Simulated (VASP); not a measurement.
Here is the system:

```xyz
3
Lattice="1.6606 0.9588 6.6948 -1.6606 0.9588 6.6948 0.0000 -1.9175 6.6948" Properties=species:S:1:pos:R:3 pbc="T T T"
Mo     0.0000     0.0000    13.3922
Se     0.0000     0.0000     8.3518
Se     0.0000     0.0000     5.0421
```

All values below come from r2SCAN meta-GGA, VASP's PBE PAW potentials (set 64) (plane waves; VASP 6.6.1). Numerical set-up: 400 eV cut-off, 9×9×9 Γ-centred mesh, tetrahedra with Blöchl corrections, potentials Mo_sv Se.

Q: Tabulate the total density of states (states/eV per cell) against energy (eV; zero at the valence-band maximum or, without a gap, the Fermi level).

A: 
```
E (eV) | DOS (states/eV)
    -9.99 |  0.00
    -9.34 |  0.00
    -8.81 |  0.00
    -8.16 |  0.00
    -7.62 |  0.00
    -6.98 |  0.00
    -6.33 |  0.06
    -5.79 | ########## 1.66
    -5.15 | ################# 2.79
    -4.50 | ########## 1.63
    -3.96 | ######### 1.45
    -3.32 | ######################### 4.23
    -2.67 | ########## 1.74
    -2.13 | ############################## 5.02
    -1.49 | ########### 1.78
    -0.95 | ################### 3.25
    -0.30 | ## 0.28
     0.34 |  0.00
     0.88 |  0.00
     1.53 | ###################### 3.60
     2.06 | ############################ 4.75
     2.71 | ################# 2.85
     3.36 | ######## 1.33
     3.89 | ##################### 3.58
     4.54 |  0.00
```
Within 2 eV below the valence-band maximum the largest weight inside VASP's projection spheres is Mo d, then Se p.

The structure comes from a computed database's MoSe2 entry (R3m); how it stands against other phases isn't given here. It was relaxed first.
